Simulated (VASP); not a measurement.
Level of theory: optB86b-vdW, VASP's PBE PAW potentials (set 64) (plane waves; VASP).

The input files of a VASP run:

File KPOINTS:
```
k-points along high-symmetry lines
15
Line-mode
Reciprocal
  0.000000   0.000000   0.000000 ! GAMMA
  0.500000   0.000000   0.500000 ! X

  0.500000   0.000000   0.500000 ! X
  0.625000   0.250000   0.625000 ! U

  0.375000   0.375000   0.750000 ! K
  0.000000   0.000000   0.000000 ! GAMMA

  0.000000   0.000000   0.000000 ! GAMMA
  0.500000   0.500000   0.500000 ! L

  0.500000   0.500000   0.500000 ! L
  0.500000   0.250000   0.750000 ! W

  0.500000   0.250000   0.750000 ! W
  0.500000   0.000000   0.500000 ! X
```

**POSCAR**
```
NbC
3.161870
  0.0000000000   0.7071066950   0.7071066950
  0.7071066950   0.0000000000   0.7071066950
  0.7071066950   0.7071066950   0.0000000000
Nb C
1 1
Cart
  0.0000000000   0.0000000000   0.0000000000
  0.7071066950   0.7071066950   0.7071066950
```

### INCAR
```
AGGAC  =  0.0
ALGO  =  Normal
EDIFF  =  1E-7
ENCUT  =  520
GGA  =  MK
ICHARG  =  11
ISMEAR  =  0
LASPH  =  .True.
LCHARG  =  .False.
LMAXMIX  =  4
LORBIT  =  11
LREAL  =  .False.
LUSE_VDW  =  .True.
LWAVE  =  .False.
NELM  =  100
PARAM1  =  0.1234
PARAM2  =  1.0
PREC  =  Accurate
SIGMA  =  0.05
SYSTEM  =  NbC
```

POTCAR, in this order: Nb_sv C (PBE.64 set). Program: vasp_std. Read from the step before: CHGCAR.

The run wrote:

OUTCAR:
```
 ion  position               nearest neighbor table
   1  0.000  0.000  0.000-   2 2.24   2 2.24   2 2.24   2 2.24   2 2.24   2 2.24
   2  0.500  0.500  0.500-   1 2.24   1 2.24   1 2.24   1 2.24   1 2.24   1 2.24
  LATTYP: Found a face centered cubic cell.
 ALAT       =     4.4715588912
 Subroutine PRICEL returns:
 Original cell was already a primitive cell.
 Subroutine GETGRP returns: Found 48 space group operations
The static configuration has the point symmetry O_h .
The dynamic configuration has the point symmetry O_h .
 Subroutine INISYM returns: Found 48 space group operations
   k-points           NKPTS =     90   k-points in BZ     NKDIM =     90   number of bands    NBANDS=     12
   number of dos      NEDOS =    301   number of ions     NIONS =      2
   total plane-waves  NPLWV =  13824
   dimension x,y,z NGX =    24 NGY =   24 NGZ =   24
   dimension x,y,z NGXF=    48 NGYF=   48 NGZF=   48
   ions per type =               1   1
   PREC   = accura    normal or accurate (medium, high low for compatibility)
   ISTART =      0    job   : 0-new  1-cont  2-samecut
   ICHARG =     11    charge: 1-file 2-atom 10-const
   ISPIN  =      1    spin polarized calculation?
   LNONCOLLINEAR =      F non collinear calculations
   LSORBIT =      F    spin-orbit coupling
   INIWAV =      1    electr: 0-lowe 1-rand  2-diag
   ENCUT  =  520.0 eV  38.22 Ry    6.18 a.u.   5.88  5.88  5.88*2*pi/ulx,y,z
   NELM   =    100;   NELMIN=  2; NELMDL= -5     # of ELM steps
   EDIFF  = 0.1E-06   stopping-criterion for ELM
   LREAL  =      F    real-space projection
   NLSPLINE    = F    spline interpolate recip. space projectors
   LMAXMIX     =    4 max onsite mixed and CHGCAR
   VOSKOWN=      0    Vosko Wilk Nusair interpolation
   EDIFFG = 0.1E-05   stopping-criterion for IOM
   NSW    =      0    number of steps for IOM
   NBLOCK =      1;   KBLOCK =      1    inner block; outer block
   IBRION =     -1    ionic relax: 0-MD 1-quasi-New 2-CG
   NFREE  =      0    steps in history (QN), initial steepest desc. (CG)
   ISIF   =      2    stress and relaxation
   ISYM   =      2    0-nonsym 1-usesym 2-fastsym
   TEIN   =    0.0    initial temperature
   TEBEG  =    0.0;   TEEND  =   0.0 temperature during run
   SMASS  =  -3.00    Nose mass-parameter (am)
   PSTRESS=    0.0 pullay stress
   NELECT =      17.0000    total number of electrons
   EFERMI =   0.00;   METHOD = LEGACY
   ISMEAR =     0;   SIGMA  =   0.05  broadening in eV -4-tet -1-fermi 0-gaus
   IALGO  =     38    algorithm
   LDIAG  =      T    sub-space diagonalisation (order eigenvalues)
   IMIX   =      4    mixing-type and parameters
     AMIX     =   0.40;   BMIX     =  1.00
     AMIX_MAG =   1.60;   BMIX_MAG =  1.00
     AMIN     =   0.10
   GGA     = MK    functional components
   VOSKOWN =     0    Vosko Wilk Nusair interpolation
   LHFCALC =     F    Hartree Fock is set to
   LHFONE  =     F    Hartree Fock one center treatment
   AEXX    =    0.0000 exact exchange contribution
   LUSE_VDW   =     T    switch on vdW DFT
   IVDW    =     0    specifies the selected vdW correction
   LEPSILON=     F    determine dielectric tensor
   LRPA    =     F    only Hartree local field effects (RPA)
  energy-cutoff  :      520.00
  volume of cell :       22.35
      direct lattice vectors                 reciprocal lattice vectors
     0.000000000  2.235779446  2.235779446    -0.223635655  0.223635655  0.223635655
     2.235779446  0.000000000  2.235779446     0.223635655 -0.223635655  0.223635655
     2.235779446  2.235779446  0.000000000     0.223635655  0.223635655 -0.223635655
 k-point     1 :   0.0000 0.0000 0.0000  plane waves:     609
 k-point     2 :   0.0357 0.0000 0.0357  plane waves:     605
 k-point     3 :   0.0714 0.0000 0.0714  plane waves:     593
 k-point     4 :   0.1071 0.0000 0.1071  plane waves:     593
 k-point     5 :   0.1429 0.0000 0.1429  plane waves:     593
 k-point     6 :   0.1786 0.0000 0.1786  plane waves:     584
 k-point     7 :   0.2143 0.0000 0.2143  plane waves:     584
 k-point     8 :   0.2500 0.0000 0.2500  plane waves:     592
 k-point     9 :   0.2857 0.0000 0.2857  plane waves:     592
...
```

File OSZICAR:
```
       N       E                     dE             d eps       ncg     rms          rms(c)
DAV:   1     0.157582581050E+03    0.15758E+03   -0.94296E+03  2160   0.143E+03
DAV:   2    -0.564979796755E+01   -0.16323E+03   -0.15718E+03  2416   0.498E+02
DAV:   3    -0.135935753165E+02   -0.79438E+01   -0.73835E+01  3092   0.887E+01
DAV:   4    -0.141729550888E+02   -0.57938E+00   -0.56708E+00  3440   0.222E+01
DAV:   5    -0.141985533402E+02   -0.25598E-01   -0.25567E-01  3156   0.358E+00
DAV:   6    -0.141991963627E+02   -0.64302E-03   -0.64240E-03  3296   0.484E-01
DAV:   7    -0.141992156949E+02   -0.19332E-04   -0.19331E-04  3132   0.604E-02
DAV:   8    -0.141992170707E+02   -0.13758E-05   -0.13750E-05  2884   0.947E-03
DAV:   9    -0.141992171196E+02   -0.48884E-07   -0.48147E-07  2140   0.192E-03
   1 F= -.14199217E+02 E0= -.14198613E+02  d E =-.120898E-02
```

### OUTCAR
```
 val. band max:       11.9117563760   @ k =   0.5000   0.1071   0.6071

 cond. band min:      11.9281180905   @ k =   0.0357   0.0357   0.0357



 k-point     1 :       0.0000    0.0000    0.0000
  band No.  band energies     occupation
      1     -43.2373      2.00000
      2     -18.9680      2.00000
      3     -18.9680      2.00000
      4     -18.9680      2.00000
      5      -0.9029      2.00000
      6      11.1794      2.00000
      7      11.1794      2.00000
      8      11.1794      2.00000
      9      12.2677      0.00000
     10      12.2677      0.00000
     11      12.2677      0.00000
     12      12.8520      0.00000

 k-point     2 :       0.0357    0.0000    0.0357
  band No.  band energies     occupation
      1     -43.2355      2.00000
      2     -18.9784      2.00000
      3     -18.9717      2.00000
      4     -18.9717      2.00000
      5      -0.8598      2.00000
      6      11.0693      2.00000
      7      11.0693      2.00000
      8      11.1272      2.00000
      9      11.4762      2.00000
     10      12.4365      0.00000
     11      12.4365      0.00000
     12      12.8693      0.00000

 k-point     3 :       0.0714    0.0000    0.0714
  band No.  band energies     occupation
      1     -43.2303      2.00000
      2     -19.0090      2.00000
      3     -18.9823      2.00000
      4     -18.9823      2.00000
      5      -0.7335      2.00000
      6      10.4906      2.00000
      7      10.8553      2.00000
      8      10.8553      2.00000
      9      10.9776      2.00000
     10      12.8232      0.00000
     11      12.8232      0.00000
     12      12.9207      0.00000

 k-point     4 :       0.1071    0.0000    0.1071
  band No.  band energies     occupation
      1     -43.2220      2.00000
      2     -19.0576      2.00000
      3     -18.9994      2.00000
      4     -18.9994      2.00000
      5      -0.5346      2.00000
      6       9.5628      2.00000
      7      10.6517      2.00000
...
```

The density is held fixed in this step, so its total energy and stress have no physical meaning.

The compound is NbC in the rock salt structure. It was relaxed first. The electron count is odd and the run is not spin-polarised, which forces a metal.
